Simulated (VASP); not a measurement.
# ScIn (P4/mmm) in VASP: relaxation of cell and atoms with PBEsol

Aim: the relaxation of cell and atoms of ScIn with PBEsol.

Everything below comes from runs of VASP 6.6.1. Logs are shortened: lines on timing, memory, paths and dates and some standing lists are left out, and cuts for length are marked.

## 1. The cell of the first run

Symmetry: P4/mmm, No. 123, tetragonal system. Conventional cell: a = 3.210 Å, b = 3.210 Å, c = 4.333 Å, α = 90.00°, β = 90.00°, γ = 90.00°. Sc (site symmetry 4/mmm) has 8 In at 3.14 Å and 4 Sc at 3.21 Å within 4.1 Å. Within 4.1 Å of In (site symmetry 4/mmm) lie 8 Sc at 3.14 Å and 4 In at 3.21 Å.

## 2. Relaxation of cell and atoms, PBEsol

INCAR reads:

```
PREC = Accurate
ENCUT = 500
EDIFF = 1E-7
ISMEAR = 1
SIGMA = 0.1
LREAL = F
LASPH = T
NELM = 120
ALGO = Normal
ISIF = 3
LWAVE = F
LCHARG = F
GGA = PS
IBRION = 2
NSW = 80
EDIFFG = -0.03
GGA_COMPAT = F
NELMIN = 4
```

KPOINTS reads:

```
regular mesh
0
Gamma
  6 6 4
```

POSCAR reads:

```
ScIn
1.0
    3.2100000000      0.0000000000      0.0000000000
    0.0000000000      3.2100000000      0.0000000000
    0.0000000000      0.0000000000      4.3335000000
Sc In
1 1
Direct
    0.0000000000      0.0000000000      0.0000000000
    0.5000000000      0.5000000000      0.5000000000
```

Potentials or basis: VASP PAW PBE potentials, release 64 (Sc_sv, In_d).

On the command line:

```bash
$ cat potpaw_PBE.64/Sc_sv/POTCAR potpaw_PBE.64/In_d/POTCAR > POTCAR
$ mpirun -np 1 vasp_std > vasp.out
```

OUTCAR:

```text
PREC = Accurate
   ENCUT = 500
   EDIFF = 1E-7
   ISMEAR = 1
   LREAL = F
   LASPH = T
   NELM = 120
   ISIF = 3
   GGA = PS
   IBRION = 2
   NSW = 80
   EDIFFG = -0.03
   NELMIN = 4

 ion  position               nearest neighbor table
   1  0.000  0.000  0.000-   2 3.14   2 3.14   2 3.14   2 3.14   2 3.14   2 3.14   2 3.14   2 3.14

   2  0.500  0.500  0.500-   1 3.14   1 3.14   1 3.14   1 3.14   1 3.14   1 3.14   1 3.14   1 3.14

  LATTYP: Found a simple tetragonal cell.
 ALAT       =     3.2100000000
 C/A-ratio  =     1.3500000000

  Lattice vectors:

 A1 = (   3.2100000000,   0.0000000000,   0.0000000000)
 A2 = (   0.0000000000,   3.2100000000,   0.0000000000)
 A3 = (   0.0000000000,   0.0000000000,   4.3335000000)

Analysis of symmetry for initial positions (statically):
=====================================================================
 Subroutine PRICEL returns:
 Original cell was already a primitive cell.

 Routine SETGRP: Setting up the symmetry group for a
 simple tetragonal supercell.

 Subroutine GETGRP returns: Found 16 space group operations
 (whereof 16 operations were pure point group operations)
 out of a pool of 16 trial point group operations.

The static configuration has the point symmetry D_4h.

Analysis of symmetry for dynamics (positions and initial velocities):
=====================================================================
 Subroutine PRICEL returns:
 Original cell was already a primitive cell.

 Routine SETGRP: Setting up the symmetry group for a
 simple tetragonal supercell.

 Subroutine GETGRP returns: Found 16 space group operations
 (whereof 16 operations were pure point group operations)
 out of a pool of 16 trial point group operations.

The dynamic configuration has the point symmetry D_4h.

 Subroutine INISYM returns: Found 16 space group operations
 (whereof 16 operations are pure point group operations),
 and found     1 'primitive' translations

----------------------------------------------------------------------------------------

                                     Primitive cell

  volume of cell :      44.6528

[... 88 lines left out ...]
   EDIFF  = 0.1E-06   stopping-criterion for ELM
   LREAL  =      F    real-space projection
   EDIFFG = -.3E-01   stopping-criterion for IOM
   NSW    =     80    number of steps for IOM
   IBRION =      2    ionic relax: 0-MD 1-quasi-New 2-CG
   NFREE  =      1    steps in history (QN), initial steepest desc. (CG)
   ISIF   =      3    stress and relaxation
   ISYM   =      2    0-nonsym 1-usesym 2-fastsym
   POTIM  = 0.5000    time-step for ionic-motion
   TEBEG  =    0.0;   TEEND  =   0.0 temperature during run
   PSTRESS=    0.0 pullay stress
   NELECT =      24.0000    total number of electrons
   NUPDOWN=      -1.0000    fix difference up-down
   EMIN   =  10.00;   EMAX   =-10.00  energy-range for DOS
   EFERMI =   0.00;   METHOD = LEGACY
   ISMEAR =     1;   SIGMA  =   0.10  broadening in eV -4-tet -1-fermi 0-gaus
   EFERMI_NEDOS =   21; number of points for ismear=-14 and -15
   IALGO  =     38    algorithm
   IMIX   =      4    mixing-type and parameters
     AMIX     =   0.40;   BMIX     =  1.00
     AMIX_MAG =   1.60;   BMIX_MAG =  1.00
  volume/ion in A,a.u.               =      22.33       150.67
  Fermi-wavevector in a.u.,A,eV,Ry     =   1.331054  2.515327 24.105501  1.771704
  Thomas-Fermi vector in A             =   2.460094
   LORBIT       =      0    0 simple, 1 ext, 2 COOP (PROOUT), +10 PAW based schemes
   GGA     = PS    functional components
   LHFCALC =     F    Hartree Fock is set to
   AEXX    =    0.0000 exact exchange contribution
   IVDW    =     0    specifies the selected vdW correction
   LEPSILON=     F    determine dielectric tensor
   LRPA    =     F    only Hartree local field effects (RPA)
 conjugate gradient relaxation of ions
 non-spin polarized calculation
 Methfessel and Paxton  Order N= 1 SIGMA  =   0.10
  energy-cutoff  :      500.00
  volume of cell :       44.65
 maximum number of plane-waves:      1160
 NGX is ok and might be reduce to    24
   NGX = 11   NGY = 11   NGZ = 15

--------------------------------------- Ionic step        1  -------------------------------------------

 number of electron      24.0000002 magnetization

 Free energy of the ion-electron system (eV)
  ---------------------------------------------------
  ext. energy  EPLUGINS =         0.00000000
  ---------------------------------------------------
  free energy    TOTEN  =       -10.59072072 eV

  energy without entropy =      -10.59084556  energy(sigma->0) =      -10.59076233

------------------------ aborting loop because EDIFF is reached ----------------------------------------

  FORCE on cell =-STRESS in cart. coord.  units (eV):
  Direction    XX          YY          ZZ          XY          YZ          ZX
  --------------------------------------------------------------------------------------
  -------------------------------------------------------------------------------------
  Total       -0.7257841     -0.7257841     -0.6693357      0.0000000     -0.0000000      0.0000000
  in kB      -26.0416909    -26.0416909    -24.0162788      0.0000000     -0.0000000      0.0000000
  external PRESSURE =     -25.3665536 kB  Pullay stress =       0.0000000 kB
[... 59 lines left out ...]
--------------------------------------- Ionic step        3  -------------------------------------------

 number of electron      24.0000018 magnetization

 Free energy of the ion-electron system (eV)
  ---------------------------------------------------
  ext. energy  EPLUGINS =         0.00000000
  ---------------------------------------------------
  free energy    TOTEN  =       -10.60382465 eV

  energy without entropy =      -10.60447704  energy(sigma->0) =      -10.60404211

 E-fermi :   7.0903     XC(G=0): -10.9578

 val. band max:        7.0620024044   @ k =   0.1667   0.1667   0.0000
 cond. band min:       7.1176317286   @ k =   0.5000   0.0000   0.2500
 fundamental gap:      0.0556293242
 Fermi energy:         7.0902821679

 k-point     1 :       0.0000    0.0000    0.0000
  band No.  band energies     occupation
      1     -42.3672      2.00000
      2     -21.1531      2.00000
      3     -20.9406      2.00000
      4     -20.9406      2.00000
      5      -7.4641      2.00000
      6      -7.2377      2.00000
[... 433 lines left out ...]
      3     -21.1329      2.00000
      4     -20.9139      2.00000
      5      -7.2878      2.00000
      6      -7.2552      2.00000
[... 8 lines left out ...]
     15       9.2643      0.00000
     16       9.6391      0.00000

 [... further k-points ...]
[... 5 lines left out ...]
  --------------------------------------------------------------------------------------
  -------------------------------------------------------------------------------------
  Total       -0.0223034     -0.0223034      0.0535777      0.0000000      0.0000000      0.0000000
  in kB       -0.8298829     -0.8298829      1.9935634      0.0000000      0.0000000      0.0000000
  external PRESSURE =       0.1112659 kB  Pullay stress =       0.0000000 kB
[... 17 lines left out ...]
  FREE ENERGIE OF THE ION-ELECTRON SYSTEM (eV)
  ---------------------------------------------------
  free  energy   TOTEN  =       -10.6038246462 eV

  energy  without entropy=      -10.6044770389  energy(sigma->0) =      -10.60404211

 reached required accuracy - stopping structural energy minimisation
```

Wall time 25 s (1 thread of Intel Xeon (Emerald Rapids), shared host); peak memory 0.17 GiB.

What came out:

```yaml
Free_energy: -10.6038 eV
Relaxed_volume: 21.53 Å³/atom
Relaxed_cell: a = 3.170 Å, b = 3.170 Å, c = 4.284 Å, α = 90.00°, β = 90.00°, γ = 90.00°
Space_group_after_relaxing_to_0.1_Å: P4/mmm (No. 123)
Energy_gained_by_relaxing: 6.6 meV/atom
Ionic_steps: 3
Pressure_after_relaxing: 0.0 GPa
Band_gap_on_the_k_mesh: zero (bands 12 and 13 overlap by 1.06 eV)
```

Step by step:
```
step  energy change (eV)  largest force (eV/Å)  pressure (GPa)  volume (Å³)
   1              0.0000                0.0000           -2.54        44.65
   2             -0.0107                0.0000            1.22        42.41
   3             -0.0131                0.0000            0.01        43.06
```

Final structure:
```yaml
crystal:
  lattice:
    - [3.17032, 0.00000, 0.00000]
    - [0.00000, 3.17032, 0.00000]
    - [0.00000, 0.00000, 4.28410]
  atoms:
    - { symbol: Sc, position: [0.00000, 0.00000, 0.00000] }
    - { symbol: In, position: [0.50000, 0.50000, 0.50000] }
```

Caveat: the k points lie up to 0.37 Å⁻¹ apart in the final cell, too coarse for converged energies and pressures of a metal; the PAW data sets were made with another functional, which shifts forces and pressure a little; spin-orbit coupling is left out, which moves the levels of the heavy elements.

The gap in the log of VASP goes by the Fermi energy; the results here count the filled bands.